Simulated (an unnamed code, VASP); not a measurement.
# TiSe2: VASP beside the unnamed code, part 2 of 2

One calculation is typed for both programs; each brings its own data sets. How far apart do they land? Of the first pair: The structure shown is the start of the unnamed-code relaxation below; VASP solves that cell, so the two are compared at the walk's first step.

VASP 6.6.1 and the unnamed code.

So far: The starting structure; the unnamed code: relaxation, PBE with D3(BJ); VASP: single point, PBE with D3(BJ), start cell, pair 1.

## Step 3: VASP: single point, PBE with D3(BJ), start cell, pair 1 (continued)

Level of this step: PBE with D3(BJ), no spin polarisation; plane waves and PAW (Se, Ti_sv) (VASP).

Numbers of over 12 decimals in the logs are rounded to 6 here.

OUTCAR, selected parts (step 3):

```text
ion  position               nearest neighbor table
   1  0.000  0.000  0.262-   5 2.55   5 2.55   5 2.55
   2  0.667  0.333  0.189-   5 2.55   5 2.55   5 2.55
   3  0.000  0.000  0.408-   6 2.55   6 2.55   6 2.55
   4  0.333  0.667  0.335-   6 2.55   6 2.55   6 2.55
   5  0.333  0.667  0.226-   2 2.55   1 2.55   1 2.55   2 2.55   2 2.55   1 2.55
   6  0.667  0.333  0.371-   4 2.55   4 2.55   4 2.55   3 2.55   3 2.55   3 2.55

  LATTYP: Found a hexagonal cell.
 ALAT       =     3.5360000000
 C/A-ratio  =    11.9507259615

 Subroutine GETGRP returns: Found  6 space group operations
 (whereof  6 operations were pure point group operations)

The static configuration has the point symmetry C_3v.

 Found     12 irreducible k-points:

   k-points           NKPTS =     12   k-points in BZ     NKDIM =     12   number of bands    NBANDS=     30

   dimension x,y,z NGX =    24 NGY =   24 NGZ =  280
   dimension x,y,z NGXF=    48 NGYF=   48 NGZF=  560

   ENCUT  =  400.0 eV  29.40 Ry    5.42 a.u.   5.77  5.77 68.91*2*pi/ulx,y,z

   NELECT =      48.0000    total number of electrons

 k-points in reciprocal lattice and weights: Automatic mesh
   0.00000000  0.00000000  0.00000000       0.012
   0.11111111 -0.00000000  0.00000000       0.074
   0.22222222  0.00000000  0.00000000       0.074
   0.33333333 -0.00000000  0.00000000       0.074
   0.44444444  0.00000000  0.00000000       0.074
   0.11111111  0.11111111  0.00000000       0.074
   0.22222222  0.11111111  0.00000000       0.148
   0.33333333  0.11111111  0.00000000       0.148
   0.44444444  0.11111111  0.00000000       0.074
   0.22222222  0.22222222  0.00000000       0.074
   0.33333333  0.22222222  0.00000000       0.148
   0.33333333  0.33333333  0.00000000       0.025

 dipolmoment           0.000000      0.000000      0.001346 electrons x Angstroem

 average (electrostatic) potential at core
       1 -60.4491       2 -60.4045       3 -60.3872       4 -60.4407       5 -84.2242
       6 -84.2180

 E-fermi :  -2.5155

 k-point     1 :       0.0000    0.0000    0.0000
  band No.  band energies     occupation
    ...
     16      -4.7406      2.00000
     17      -4.7159      2.00000
     18      -4.7159      2.00000
     19      -4.3404      2.00000
     20      -3.1998      2.00000
     21      -2.0803      0.00033
     22      -2.0803      0.00033
     23      -2.0354      0.00014
     24      -2.0354      0.00014
     25      -2.0271      0.00011
    ...

 k-point     2 :       0.1111   -0.0000    0.0000
  band No.  band energies     occupation
    ...
     20      -3.3422      2.00000
     21      -3.2275      2.00000
     22      -3.0086      1.99990
     23      -2.7734      1.98855
     24      -2.7061      1.95677
     25      -1.9166      0.00001
     26      -1.8917      0.00001
     27      -1.4205      0.00000
     28      -1.3734      0.00000
     29      -1.3312      0.00000
    ...

 k-point     3 :       0.2222    0.0000    0.0000
  band No.  band energies     occupation
    ...
     20      -4.6219      2.00000
     21      -3.5906      2.00000
     22      -3.3388      2.00000
     23      -3.2515      2.00000
     24      -3.1642      2.00000
     25      -2.1271      0.00085
     26      -2.0948      0.00044
     27      -1.0993      0.00000
     28      -1.0656      0.00000
     29      -1.0409      0.00000
    ...

 Edisp (eV)   -2.12649

  Total      -1.45223    -1.45223     0.09050     0.00000    -0.00000    -0.00000
  in kB      -5.08493    -5.08493     0.31687     0.00000    -0.00000    -0.00000
  external pressure =       -3.28 kB  Pullay stress =        0.00 kB

  energy-cutoff  :      400.00
  volume of cell :      457.57
      direct lattice vectors                 reciprocal lattice vectors
     3.536000000  0.000000000  0.000000000     0.282805430  0.163277782  0.000000000
    -1.768000000  3.062266000  0.000000000     0.000000000  0.326555564  0.000000000
     0.000000000  0.000000000 42.257767000     0.000000000  0.000000000  0.023664289

 POSITION                                       TOTAL-FORCE (eV/Angst)
 -----------------------------------------------------------------------------------
      0.00000      0.00000     11.06444        -0.000000      0.000000      0.135688
      1.76800      1.02076      8.00000        -0.000000     -0.000000     -0.105809
      0.00000      0.00000     17.22888        -0.000000      0.000000      0.126800
      0.00000      2.04151     14.16444        -0.000000      0.000000     -0.099620
      0.00000      2.04151      9.53222         0.000000      0.000000      0.041974
      1.76800      1.02076     15.69666        -0.000000      0.000000     -0.099034
 -----------------------------------------------------------------------------------
    total drift:                               -0.000000      0.000000      0.000143

  FREE ENERGIE OF THE ION-ELECTRON SYSTEM (eV)
  ---------------------------------------------------
  free  energy   TOTEN  =       -38.4975161353 eV

  energy  without entropy=      -38.4851294649  energy(sigma->0) =      -38.49132280

 vacuum level on the upper side and lower side of the slab         2.882         2.860

 total charge
# of ion       s       p       d       tot
------------------------------------------
    1        1.473   2.362   0.034   3.869
    2        1.471   2.365   0.032   3.869
    3        1.471   2.365   0.032   3.869
    4        1.473   2.362   0.034   3.869
    5        2.180   6.163   1.821  10.164
    6        2.180   6.163   1.821  10.163
--------------------------------------------------
tot         10.248  21.780   3.774  35.802

[... 3 further parts left out ...]
```

This run has no spin polarisation, so a moment on Ti, if there is one, isn't seen.

## Step 4: Differences

Known differences besides the potentials themselves: the unnamed code cuts the interaction across the vacuum, VASP repeats the sheet with a dipole correction (LDIPOL); the data sets hold 88 valence electrons in the unnamed code (on its default PAW (the set named soft_2) files) and 48 in VASP; the cutoff is 420 eV in the unnamed code and 400 eV in VASP. Total energies have different zeros and are not compared.

Forces (eV/Å; atoms numbered as in POSCAR):

| atom | unnamed code x, y, z | VASP x, y, z |
| --- | --- | --- |
| Se1 | 0.000, 0.000, 0.112 | 0.000, 0.000, 0.136 |
| Se2 | 0.000, 0.000, -0.083 | 0.000, 0.000, -0.106 |
| Se3 | 0.000, 0.000, 0.103 | 0.000, 0.000, 0.127 |
| Se4 | 0.000, 0.000, -0.076 | 0.000, 0.000, -0.100 |
| Ti5 | 0.000, 0.000, 0.042 | 0.000, 0.000, 0.042 |
| Ti6 | 0.000, 0.000, -0.099 | 0.000, 0.000, -0.099 |

The forces differ by 11 meV/Å r.m.s., which is 18.1 % of the r.m.s. force of 0.061 eV/Å (both taken over all components). Where the cell holds vacuum, a pressure given here is an average over it and none of the material.

## Step 5: unnamed code: relaxation, PBE with D3(BJ)

This run makes the geometry at which the two programs are then compared.

The structure compared here is the end of the unnamed-code relaxation.

This is the run of step 2 again, met here at its other cell.

## Step 6: VASP: single point, PBE with D3(BJ), relaxed cell, pair 2

The same cell, functional, mesh and smearing now go to VASP, with its own data sets.

File INCAR:

```
SYSTEM = TiSe2
PREC = Accurate
ENCUT = 400
EDIFF = 1E-06
NELM = 120
ISMEAR = -1
SIGMA = 0.05
LREAL = .FALSE.
ALGO = Normal
GGA = PE
IVDW = 12
NBANDS = 30
LASPH = .TRUE.
LORBIT = 11
LWAVE = .FALSE.
LCHARG = .FALSE.
ISIF = 2
LDIPOL = .TRUE.
IDIPOL = 3
DIPOL = 0.5 0.5 0.299
LVHAR = .TRUE.
GGA_COMPAT = .FALSE.
NELMDL = -8
KPAR = 2
```

File POSCAR:

```
TiSe2
1.0
    3.4835144184      0.0000000000      0.0000000000
   -1.7417572092      3.0168119808      0.0000000000
    0.0000000000      0.0000000000     42.2577668147
Se Ti
4 2
Direct
    0.0000000000      0.0000000000      0.2636810503
    0.6666666667      0.3333333333      0.1898125554
    0.0000000000      0.0000000000      0.4072361577
    0.3333333333      0.6666666667      0.3334054150
    0.3333333333      0.6666666667      0.2267955938
    0.6666666667      0.3333333333      0.3701399658
```

File KPOINTS:

```
Automatic mesh
0
Gamma
9 9 1
0 0 0
```

Potentials, in the order of the species: Se and Ti_sv (PBE family, release 64).

Command:

```console
mpirun -np 2 vasp_std
```

Output:

```text
[... set-up lines as in an earlier step ...]
 entering main loop
       N       E                     dE             d eps       ncg     rms          rms(c)
DAV:   1     0.400657902446E+03    0.40066E+03   -0.19043E+04   904   0.106E+03
DAV:   2     0.162556498308E+02   -0.38440E+03   -0.37387E+03   950   0.307E+02
DAV:   3    -0.361514616498E+02   -0.52407E+02   -0.51634E+02  1064   0.107E+02
DAV:   4    -0.417567584577E+02   -0.56053E+01   -0.55856E+01  1124   0.313E+01
[...]
DAV:  30    -0.363186856828E+02   -0.27447E-05   -0.99118E-08   360   0.118E-03    0.375E-04
DAV:  31    -0.363186876817E+02   -0.19989E-05   -0.70707E-08   384   0.106E-03    0.548E-04
DAV:  32    -0.363186885848E+02   -0.90314E-06   -0.33340E-08   360   0.118E-03
   1 F= -.38526536E+02 E0= -.38517590E+02  d E =-.178926E-01
```

From OUTCAR (step 6):

```text
 Edisp (eV)   -2.20785

  Total      -0.07189    -0.07189    -0.04624     0.00000    -0.00000     0.00000
  in kB      -0.25936    -0.25936    -0.16683     0.00000    -0.00000     0.00000
  external pressure =       -0.23 kB  Pullay stress =        0.00 kB

 POSITION                                       TOTAL-FORCE (eV/Angst)
 -----------------------------------------------------------------------------------
      0.00000      0.00000     11.14257         0.000000     -0.000000      0.018810
      1.74176      1.00560      8.02105        -0.000000      0.000000     -0.023251
      0.00000      0.00000     17.20889        -0.000000      0.000000      0.028252
     -0.00000      2.01121     14.08897         0.000000      0.000000     -0.014198
     -0.00000      2.01121      9.58388         0.000000      0.000000      0.002847
      1.74176      1.00560     15.64129         0.000000     -0.000000     -0.012460
 -----------------------------------------------------------------------------------
    total drift:                                0.000000      0.000000      0.000639

  FREE ENERGIE OF THE ION-ELECTRON SYSTEM (eV)
  ---------------------------------------------------
  free  energy   TOTEN  =       -38.5265364128 eV

  energy  without entropy=      -38.5086438257  energy(sigma->0) =      -38.51759012

[... 1 part as in an earlier step ...]

[... 2 further parts left out ...]
[key lines of the parts left out:]
E-fermi :  -2.4281
```

## Step 7: Comparison

What differs besides the data sets and the points named for the pairs above, as far as they apply: the data sets hold 88 valence electrons in the unnamed code (on its default PAW (the set named soft_2) files) and 48 in VASP. Total energies have different zeros and are not compared.

The largest component of a force difference here is 25 meV/Å. Where the cell holds vacuum, a pressure given here is an average over it and none of the material.

## Step 8: What came out

```yaml
r_m_s_force_difference_single_point_pbe_with_d3_bj_start_cell_pair_1: 11 meV/Å
r_m_s_force_difference_single_point_pbe_with_d3_bj_relaxed_cell_pair_2: 12 meV/Å
```

The r.m.s. force difference is 12 meV/Å (single point, PBE with D3(BJ), relaxed cell, pair 2), at about the 12 meV/Å picked in this series as the mark of a large difference. The data sets hold unlike numbers of valence electrons (88 in the unnamed code and 48 in VASP), so part of the differences may come from the potentials. Such differences can come from data sets, numerical settings and the points named under the comparisons, not from the functional's error against experiment.

[Lines on the potential files, build, host, timing and source positions are cut from VASP's logs without a mark.]

[Logs are printed without paths, hosts, clocks, repeated set-up lines and the standing remarks that a program may print on its own settings, such as how far it seeks lower states.]

[Hosts, paths, dates, database ids (printed as entryN), source tags and the programs' standing remarks are cut or masked in the printed files.]

[VASP runs that did not converge can be left out without a line of their own.]
